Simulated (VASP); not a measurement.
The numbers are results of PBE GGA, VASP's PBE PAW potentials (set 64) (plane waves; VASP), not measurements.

Input for VASP

### POSCAR
```
Ga4As3P
11.3635260
  0.5000000009   0.0000000000   0.0000000000
  0.0000000000   0.5000000009   0.0000000000
  0.0000000000   0.0000000000   0.5000000009
Ga P As
4 1 3
Direct
  0.0047694182   0.0047694182   0.0047694182
  0.4952305818   0.4952305818   0.0047694182
  0.4952305818   0.0047694182   0.4952305818
  0.0047694182   0.4952305818   0.4952305818
  0.2500000000   0.2500000000   0.2500000000
  0.7500000000   0.7500000000   0.2500000000
  0.7500000000   0.2500000000   0.7500000000
  0.2500000000   0.7500000000   0.7500000000
```

**KPOINTS**
```
Automatic mesh
0
Gamma
4 4 4
0 0 0
```

### INCAR
```
! general
SYSTEM   =  Ga4As3P
PREC     =  Accurate
ENCUT    =  400
LREAL    =  .FALSE.
LASPH    =  .TRUE.

! electronic loop
EDIFF    =  1E-6
NELM     =  100
ALGO     =  Normal
LMAXMIX  =  4

! smearing
ISMEAR   =  0
SIGMA    =  0.05

! functional
GGA      =  PE

! output
LWAVE    =  .TRUE.
LCHARG   =  .FALSE.
```

POTCAR, in this order: Ga_d P As (PBE.64 set). Program: vasp_std.

Output of the run:

### OUTCAR
```
 ion  position               nearest neighbor table
   1  0.005  0.005  0.005-   5 2.41   7 2.48   8 2.48   6 2.48
   2  0.495  0.495  0.005-   5 2.41   7 2.48   8 2.48   6 2.48
   3  0.495  0.005  0.495-   5 2.41   7 2.48   8 2.48   6 2.48
   4  0.005  0.495  0.495-   5 2.41   7 2.48   8 2.48   6 2.48
   5  0.250  0.250  0.250-   1 2.41   2 2.41   3 2.41   4 2.41
   6  0.750  0.750  0.250-   1 2.48   2 2.48   3 2.48   4 2.48
   7  0.750  0.250  0.750-   1 2.48   2 2.48   3 2.48   4 2.48
   8  0.250  0.750  0.750-   1 2.48   2 2.48   3 2.48   4 2.48
  LATTYP: Found a simple cubic cell.
 ALAT       =     5.6817630101
 Subroutine PRICEL returns:
 Original cell was already a primitive cell.
 Subroutine GETGRP returns: Found 24 space group operations
The static configuration has the point symmetry C_3v.
 The point group associated with its full space group is T_d .
The dynamic configuration has the point symmetry C_3v.
 Subroutine INISYM returns: Found 24 space group operations
 Subroutine IBZKPT returns following result:
 Found     10 irreducible k-points:

 Following reciprocal coordinates:
            Coordinates               Weight
  0.000000  0.000000  0.000000      1.000000
  0.250000  0.000000  0.000000      6.000000
...
```

### OSZICAR
```
       N       E                     dE             d eps       ncg     rms          rms(c)
DAV:   1     0.564622737746E+03    0.56462E+03   -0.29086E+04   900   0.205E+03
DAV:   2     0.575951429158E+02   -0.50703E+03   -0.49465E+03   916   0.521E+02
DAV:   3    -0.296770050539E+02   -0.87272E+02   -0.83371E+02  1018   0.160E+02
DAV:   4    -0.343992561636E+02   -0.47223E+01   -0.46927E+01  1009   0.390E+01
DAV:   5    -0.345816553787E+02   -0.18240E+00   -0.18201E+00  1069   0.729E+00    0.645E+00
DAV:   6    -0.339343848297E+02    0.64727E+00   -0.13991E+00  1201   0.121E+01    0.368E+00
DAV:   7    -0.338699838046E+02    0.64401E-01   -0.64261E-01  1031   0.319E+00    0.136E+00
DAV:   8    -0.338743586102E+02   -0.43748E-02   -0.12418E-01  1132   0.354E+00    0.226E-01
DAV:   9    -0.338737450809E+02    0.61353E-03   -0.18638E-02  1113   0.174E+00    0.974E-02
DAV:  10    -0.338743386570E+02   -0.59358E-03   -0.32433E-03   962   0.403E-01    0.529E-02
DAV:  11    -0.338745541338E+02   -0.21548E-03   -0.55703E-04  1068   0.161E-01    0.389E-02
DAV:  12    -0.338745944678E+02   -0.40334E-04   -0.99744E-05  1112   0.482E-02    0.118E-02
DAV:  13    -0.338746017923E+02   -0.73245E-05   -0.18751E-05   999   0.327E-02    0.344E-03
DAV:  14    -0.338746025878E+02   -0.79552E-06   -0.21439E-06   768   0.162E-02
   1 F= -.33874603E+02 E0= -.33874603E+02  d E =-.331737E-11
```

**OUTCAR**
```
------------------------ aborting loop because EDIFF is reached ----------------------------------------
  FORCE on cell =-STRESS in cart. coord.  units (eV):
  Direction    XX          YY          ZZ          XY          YZ          ZX
  --------------------------------------------------------------------------------------
  Total       -0.0546371     -0.0546371     -0.0546371     -0.0000000     -0.0000000      0.0000000
  in kB       -0.4772532     -0.4772532     -0.4772532     -0.0000000     -0.0000000      0.0000000
  external PRESSURE =      -0.4772532 kB  Pullay stress =       0.0000000 kB
  volume of cell :      183.42
      direct lattice vectors                 reciprocal lattice vectors
     5.681763010  0.000000000  0.000000000     0.176001709  0.000000000  0.000000000
     0.000000000  5.681763010  0.000000000     0.000000000  0.176001709  0.000000000
     0.000000000  0.000000000  5.681763010     0.000000000  0.000000000  0.176001709
 POSITION                                       TOTAL-FORCE (eV/Angst)
 -----------------------------------------------------------------------------------
      0.02710      0.02710      0.02710        -0.004241     -0.004241     -0.004241
      2.81378      2.81378      0.02710         0.004241      0.004241     -0.004241
      2.81378      0.02710      2.81378         0.004241     -0.004241      0.004241
      0.02710      2.81378      2.81378        -0.004241      0.004241      0.004241
      1.42044      1.42044      1.42044         0.000000      0.000000      0.000000
      4.26132      4.26132      1.42044         0.000000      0.000000      0.000000
      4.26132      1.42044      4.26132         0.000000      0.000000      0.000000
      1.42044      4.26132      4.26132         0.000000      0.000000      0.000000
 -----------------------------------------------------------------------------------
    total drift:                               -0.000000     -0.000000      0.000000
  FREE ENERGIE OF THE ION-ELECTRON SYSTEM (eV)
  ---------------------------------------------------
  free  energy   TOTEN  =       -33.8746025878 eV

  energy  without entropy=      -33.8746025878  energy(sigma->0) =      -33.87460259
```
(Selected blocks of OUTCAR.)
